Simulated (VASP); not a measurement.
Method: PBEsol GGA, VASP's PBE PAW potentials (set 64) (plane waves; VASP).

VASP input:

File KPOINTS:
```
Automatic mesh
0
Gamma
19 19 19
0 0 0
```

INCAR:
```
SYSTEM = Fe
PREC = Accurate
ENCUT = 500
EDIFF = 1E-6
NELM = 100
ALGO = Normal
LREAL = .FALSE.
LASPH = .TRUE.
ISMEAR = 1
SIGMA = 0.1
GGA = PS
LMAXMIX = 4
ISPIN = 2
MAGMOM = 2.1
LORBIT = 10
LWAVE = .FALSE.
LCHARG = .FALSE.
IBRION = 2
ISIF = 3
NSW = 40
EDIFFG = -0.02
PSTRESS = 450
```

File POSCAR:
```
Fe
1
   -1.3275437385     1.3275437385     1.3275437385
    1.3275437385    -1.3275437385     1.3275437385
    1.3275437385     1.3275437385    -1.3275437385
Fe
1
Direct
  1.0000000000   0.0000000000   0.0000000000
```

POTCAR, in this order: Fe (PBE.64 set). Program: vasp_std.

What VASP printed:

**OSZICAR**
```
       N       E                     dE             d eps       ncg     rms          rms(c)
DAV:   1     0.137995393226E+02    0.13800E+02   -0.41593E+03  8393   0.112E+03
DAV:   2    -0.958485631643E+01   -0.23384E+02   -0.22070E+02  8023   0.130E+02
DAV:   3    -0.985451093773E+01   -0.26965E+00   -0.26916E+00  8752   0.191E+01
DAV:   4    -0.985561629655E+01   -0.11054E-02   -0.11052E-02  8656   0.110E+00
DAV:   5    -0.985562544417E+01   -0.91476E-05   -0.91472E-05  8520   0.903E-02    0.152E+01
DAV:   6    -0.878568683060E+01    0.10699E+01   -0.94703E+00  8377   0.528E+01    0.388E+00
DAV:   7    -0.875912466674E+01    0.26562E-01   -0.18934E-01  8420   0.759E+00    0.276E+00
DAV:   8    -0.874656979186E+01    0.12555E-01   -0.57268E-03  9448   0.817E-01    0.152E+00
DAV:   9    -0.873826418154E+01    0.83056E-02   -0.39107E-03  9867   0.567E-01    0.297E-01
DAV:  10    -0.873837791575E+01   -0.11373E-03   -0.97845E-04  9415   0.351E-01    0.892E-02
DAV:  11    -0.873841683368E+01   -0.38918E-04   -0.82958E-05  8567   0.117E-01    0.214E-02
DAV:  12    -0.873841841078E+01   -0.15771E-05   -0.18450E-06  4625   0.213E-02    0.997E-03
DAV:  13    -0.873841892246E+01   -0.51168E-06   -0.93870E-07  4105   0.147E-02
   1 F= -.61099162E+01 E0= -.61100537E+01  d E =-.610992E+01  mag=     1.8234
```

OUTCAR:
```
------------------------ aborting loop because EDIFF is reached ----------------------------------------
  FORCE on cell =-STRESS in cart. coord.  units (eV):
  Direction    XX          YY          ZZ          XY          YZ          ZX
  --------------------------------------------------------------------------------------
  Total        2.6232785      2.6232785      2.6232785      0.0000000     -0.0000000      0.0000000
  in kB      449.1056108    449.1056108    449.1056108      0.0000000     -0.0000000      0.0000000
  external PRESSURE =      -0.8943892 kB  Pullay stress =     450.0000000 kB
  volume of cell :        9.36
      direct lattice vectors                 reciprocal lattice vectors
    -1.327543738  1.327543738  1.327543738     0.000000000  0.376635425  0.376635425
     1.327543738 -1.327543738  1.327543738     0.376635425  0.000000000  0.376635425
     1.327543738  1.327543738 -1.327543738     0.376635425  0.376635425  0.000000000
 POSITION                                       TOTAL-FORCE (eV/Angst)
 -----------------------------------------------------------------------------------
      0.00000      0.00000      0.00000        -0.000000      0.000000      0.000000
 -----------------------------------------------------------------------------------
    total drift:                                0.000000     -0.000000     -0.000000
  FREE ENERGIE OF THE ION-ELECTRON SYSTEM (eV)
  ---------------------------------------------------
  free  energy   TOTEN  =        -8.7384189225 eV

  energy  without entropy=       -8.7388314599  energy(sigma->0) =       -8.73855643
  enthalpy is  TOTEN    =        -6.1099161545 eV   P V=        2.6285027680

 total charge

# of ion       s       p       d       tot
------------------------------------------
    1        0.584   0.743   6.434   7.761

 magnetization (x)

# of ion       s       p       d       tot
------------------------------------------
    1       -0.010  -0.048   1.843   1.786

 reached required accuracy - stopping structural energy minimisation
```
(Selected blocks of OUTCAR.)

The compound is Fe in the bcc structure. It was relaxed first under an external pressure of 45 GPa.
